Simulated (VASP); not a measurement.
OSZICAR of a VASP run on TiSe$_{2}$ (1T layered):

OSZICAR:
```
...
   5 F= -.17768456E+02 E0= -.17768450E+02  d E =-.321044E-02
       N       E                     dE             d eps       ncg     rms          rms(c)
DAV:   1    -0.182793591402E+02   -0.76416E-01   -0.33665E+00  1872   0.177E+01    0.238E+00
DAV:   2    -0.182709233246E+02    0.84358E-02   -0.16539E+00  2064   0.103E+01    0.193E+00
DAV:   3    -0.182046532503E+02    0.66270E-01   -0.81213E-01  2104   0.585E+00    0.681E-01
DAV:   4    -0.181965836283E+02    0.80696E-02   -0.71313E-02  1912   0.222E+00    0.226E-01
DAV:   5    -0.181973417695E+02   -0.75814E-03   -0.43252E-03  2072   0.549E-01    0.967E-02
DAV:   6    -0.181976753031E+02   -0.33353E-03   -0.79964E-04  2632   0.124E-01    0.702E-02
DAV:   7    -0.181977872441E+02   -0.11194E-03   -0.15971E-04  1920   0.111E-01    0.117E-02
DAV:   8    -0.181977963974E+02   -0.91533E-05   -0.96996E-05  2256   0.564E-02    0.942E-03
DAV:   9    -0.181977973833E+02   -0.98588E-06   -0.67649E-06  1752   0.193E-02    0.117E-03
DAV:  10    -0.181977976041E+02   -0.22074E-06   -0.46754E-07  2072   0.434E-03    0.940E-04
DAV:  11    -0.181977976760E+02   -0.71920E-07   -0.45339E-08   840   0.118E-03
   6 F= -.17770671E+02 E0= -.17770451E+02  d E =-.542594E-02
       N       E                     dE             d eps       ncg     rms          rms(c)
DAV:   1    -0.182003839987E+02   -0.25864E-02   -0.12220E-01  1600   0.356E+00    0.365E-01
DAV:   2    -0.182005435067E+02   -0.15951E-03   -0.54645E-02  2064   0.176E+00    0.355E-01
DAV:   3    -0.181982645647E+02    0.22789E-02   -0.21774E-02  2112   0.975E-01    0.115E-01
DAV:   4    -0.181980001266E+02    0.26444E-03   -0.15711E-03  2232   0.314E-01    0.350E-02
DAV:   5    -0.181980075134E+02   -0.73868E-05   -0.73190E-05  1848   0.730E-02    0.196E-02
DAV:   6    -0.181980115738E+02   -0.40604E-05   -0.14751E-05  2488   0.245E-02    0.102E-02
DAV:   7    -0.181980121602E+02   -0.58637E-06   -0.18011E-06  1952   0.124E-02    0.416E-03
DAV:   8    -0.181980122495E+02   -0.89306E-07   -0.34175E-07  1672   0.543E-03
   7 F= -.17771658E+02 E0= -.17771489E+02  d E =-.986505E-03
       N       E                     dE             d eps       ncg     rms          rms(c)
DAV:   1    -0.182193929996E+02   -0.21381E-01   -0.11067E+00  1600   0.107E+01    0.109E+00
DAV:   2    -0.182203596573E+02   -0.96666E-03   -0.47481E-01  2072   0.516E+00    0.109E+00
DAV:   3    -0.182007061791E+02    0.19653E-01   -0.21143E-01  2136   0.299E+00    0.376E-01
DAV:   4    -0.181979311608E+02    0.27750E-02   -0.18012E-02  2272   0.106E+00    0.116E-01
DAV:   5    -0.181979746011E+02   -0.43440E-04   -0.83463E-04  1864   0.246E-01    0.603E-02
DAV:   6    -0.181980075605E+02   -0.32959E-04   -0.13536E-04  2496   0.721E-02    0.350E-02
DAV:   7    -0.181980099283E+02   -0.23678E-05   -0.24946E-05  2000   0.452E-02    0.127E-02
DAV:   8    -0.181980101171E+02   -0.18881E-06   -0.40712E-06  1896   0.180E-02    0.410E-03
DAV:   9    -0.181980101643E+02   -0.47191E-07   -0.37507E-07  1712   0.447E-03
   8 F= -.17773992E+02 E0= -.17773968E+02  d E =-.332022E-02
       N       E                     dE             d eps       ncg     rms          rms(c)
DAV:   1    -0.182804089244E+02   -0.82399E-01   -0.44905E+00  1600   0.218E+01    0.216E+00
DAV:   2    -0.182830312110E+02   -0.26223E-02   -0.17504E+00  2048   0.993E+00    0.220E+00
DAV:   3    -0.182078086411E+02    0.75223E-01   -0.85432E-01  2152   0.600E+00    0.829E-01
DAV:   4    -0.181952190923E+02    0.12590E-01   -0.90849E-02  2280   0.237E+00    0.269E-01
DAV:   5    -0.181951949615E+02    0.24131E-04   -0.49559E-03  1840   0.591E-01    0.124E-01
DAV:   6    -0.181953542800E+02   -0.15932E-03   -0.53886E-04  2536   0.153E-01    0.831E-02
DAV:   7    -0.181953524004E+02    0.18795E-05   -0.18262E-04  1984   0.117E-01    0.249E-02
DAV:   8    -0.181953504095E+02    0.19909E-05   -0.23004E-05  1984   0.378E-02    0.963E-03
DAV:   9    -0.181953507477E+02   -0.33816E-06   -0.16870E-06  1960   0.108E-02    0.225E-03
DAV:  10    -0.181953506551E+02    0.92560E-07   -0.17338E-07  1208   0.469E-03
   9 F= -.17776094E+02 E0= -.17776022E+02  d E =-.542270E-02
       N       E                     dE             d eps       ncg     rms          rms(c)
DAV:   1    -0.181986081351E+02   -0.32574E-02   -0.21713E-01  1600   0.480E+00    0.501E-01
DAV:   2    -0.182004231762E+02   -0.18150E-02   -0.10597E-01  2096   0.243E+00    0.564E-01
DAV:   3    -0.181948923136E+02    0.55309E-02   -0.49158E-02  2184   0.144E+00    0.168E-01
DAV:   4    -0.181943681066E+02    0.52421E-03   -0.30781E-03  2232   0.452E-01    0.486E-02
DAV:   5    -0.181943813042E+02   -0.13198E-04   -0.14049E-04  1816   0.103E-01    0.277E-02
DAV:   6    -0.181943883069E+02   -0.70026E-05   -0.27292E-05  2528   0.330E-02    0.153E-02
DAV:   7    -0.181943891046E+02   -0.79773E-06   -0.38559E-06  1920   0.180E-02    0.627E-03
DAV:   8    -0.181943892013E+02   -0.96647E-07   -0.85395E-07  2000   0.839E-03
  10 F= -.17776186E+02 E0= -.17776088E+02  d E =-.551475E-02
       N       E                     dE             d eps       ncg     rms          rms(c)
DAV:   1    -0.182144792902E+02   -0.20090E-01   -0.58158E-01  2048   0.902E+00    0.132E+00
DAV:   2    -0.182210690588E+02   -0.65898E-02   -0.55497E-01  2064   0.584E+00    0.122E+00
DAV:   3    -0.181921001070E+02    0.28969E-01   -0.27552E-01  2200   0.337E+00    0.331E-01
DAV:   4    -0.181903314278E+02    0.17687E-02   -0.15092E-02  2160   0.106E+00    0.103E-01
DAV:   5    -0.181905345719E+02   -0.20314E-03   -0.91590E-04  2008   0.243E-01    0.523E-02
DAV:   6    -0.181906346967E+02   -0.10012E-03   -0.21635E-04  2656   0.661E-02    0.311E-02
DAV:   7    -0.181906609406E+02   -0.26244E-04   -0.30909E-05  2032   0.422E-02    0.789E-03
DAV:   8    -0.181906620370E+02   -0.10964E-05   -0.16870E-05  2184   0.247E-02    0.740E-03
DAV:   9    -0.181906625088E+02   -0.47181E-06   -0.22745E-06  1976   0.129E-02    0.110E-03
DAV:  10    -0.181906625743E+02   -0.65472E-07   -0.74275E-08   864   0.297E-03
  11 F= -.17776220E+02 E0= -.17776123E+02  d E =-.343412E-04
       N       E                     dE             d eps       ncg     rms          rms(c)
DAV:   1    -0.181981908740E+02   -0.75284E-02   -0.13387E-01  2032   0.433E+00    0.653E-01
DAV:   2    -0.182008512654E+02   -0.26604E-02   -0.14571E-01  2096   0.297E+00    0.617E-01
DAV:   3    -0.181928781044E+02    0.79732E-02   -0.63805E-02  2184   0.164E+00    0.138E-01
DAV:   4    -0.181925597882E+02    0.31832E-03   -0.25155E-03  1944   0.437E-01    0.406E-02
DAV:   5    -0.181926048806E+02   -0.45092E-04   -0.21341E-04  2128   0.914E-02    0.297E-02
DAV:   6    -0.181926229752E+02   -0.18095E-04   -0.53349E-05  2592   0.407E-02    0.162E-02
DAV:   7    -0.181926278198E+02   -0.48446E-05   -0.99917E-06  2112   0.214E-02    0.547E-03
DAV:   8    -0.181926276394E+02    0.18038E-06   -0.46766E-06  1920   0.111E-02    0.352E-03
DAV:   9    -0.181926275705E+02    0.68933E-07   -0.30479E-07  1488   0.460E-03
  12 F= -.17776391E+02 E0= -.17776288E+02  d E =-.204655E-03
       N       E                     dE             d eps       ncg     rms          rms(c)
DAV:   1    -0.181926009129E+02    0.26727E-04   -0.18984E-02  1696   0.135E+00    0.194E-01
DAV:   2    -0.181927212130E+02   -0.12030E-03   -0.11011E-02  1992   0.849E-01    0.169E-01
DAV:   3    -0.181921446579E+02    0.57656E-03   -0.52002E-03  2184   0.473E-01    0.496E-02
DAV:   4    -0.181921057538E+02    0.38904E-04   -0.30277E-04  1736   0.152E-01    0.146E-02
DAV:   5    -0.181921111187E+02   -0.53649E-05   -0.23417E-05  2080   0.339E-02    0.898E-03
DAV:   6    -0.181921136963E+02   -0.25776E-05   -0.54473E-06  2760   0.104E-02    0.567E-03
DAV:   7    -0.181921147879E+02   -0.10916E-05   -0.12077E-06  1680   0.900E-03    0.159E-03
DAV:   8    -0.181921147678E+02    0.20155E-07   -0.55816E-07  2120   0.367E-03
  13 F= -.17776466E+02 E0= -.17776367E+02  d E =-.754103E-04
       N       E                     dE             d eps       ncg     rms          rms(c)
DAV:   1    -0.181923169263E+02   -0.20214E-03   -0.41711E-02  1696   0.201E+00    0.286E-01
DAV:   2    -0.181925687935E+02   -0.25187E-03   -0.23942E-02  1976   0.125E+00    0.249E-01
DAV:   3    -0.181913193731E+02    0.12494E-02   -0.11346E-02  2176   0.699E-01    0.735E-02
DAV:   4    -0.181912343161E+02    0.85057E-04   -0.66773E-04  1744   0.225E-01    0.217E-02
DAV:   5    -0.181912456630E+02   -0.11347E-04   -0.51573E-05  2080   0.504E-02    0.133E-02
DAV:   6    -0.181912510637E+02   -0.54007E-05   -0.11771E-05  2760   0.153E-02    0.837E-03
DAV:   7    -0.181912532224E+02   -0.21587E-05   -0.27013E-06  1680   0.133E-02    0.228E-03
DAV:   8    -0.181912532011E+02    0.21329E-07   -0.12297E-06  2400   0.544E-03    0.110E-03
DAV:   9    -0.181912532454E+02   -0.44351E-07   -0.35631E-08   928   0.151E-03
  14 F= -.17776475E+02 E0= -.17776377E+02  d E =-.843816E-04
       N       E                     dE             d eps       ncg     rms          rms(c)
DAV:   1    -0.181917664338E+02   -0.51323E-03   -0.63507E-03  1696   0.785E-01    0.112E-01
DAV:   2    -0.181918104122E+02   -0.43978E-04   -0.37508E-03  2008   0.495E-01    0.985E-02
DAV:   3    -0.181916142264E+02    0.19619E-03   -0.17374E-03  2160   0.274E-01    0.280E-02
DAV:   4    -0.181916023558E+02    0.11871E-04   -0.99455E-05  1696   0.858E-02    0.815E-03
DAV:   5    -0.181916035031E+02   -0.11473E-05   -0.81205E-06  2120   0.190E-02    0.540E-03
DAV:   6    -0.181916039727E+02   -0.46958E-06   -0.17753E-06  2384   0.657E-03    0.318E-03
DAV:   7    -0.181916040475E+02   -0.74792E-07   -0.39968E-07  1784   0.446E-03
  15 F= -.17776486E+02 E0= -.17776388E+02  d E =-.955546E-04
```

### Question
Which electronic solver shows in the log?

### Answer
It is blocked Davidson (ALGO = Normal, or the opening steps of other solvers). The INCAR had ALGO = Normal.

### Question
Can the final energy be trusted as converged?

### Answer
The run converged. It stopped with EDIFF = 1E-7, NELM = 100, NSW = 40 and EDIFFG = -0.01 after 15 ionic steps (PBE GGA, plane waves, VASP's PBE PAW potentials (set 64)). Energy and stress use the plane-wave basis of the starting cell. Without a dispersion term in the relaxation, distances and binding between the weakly bound layers, chains or molecules are unreliable, and so is what depends on them.

The compound is TiSe2 in the 1T layered structure. This run relaxes it under an external pressure of 1 GPa. Symmetry was kept, so distortions that lower it aren't found.
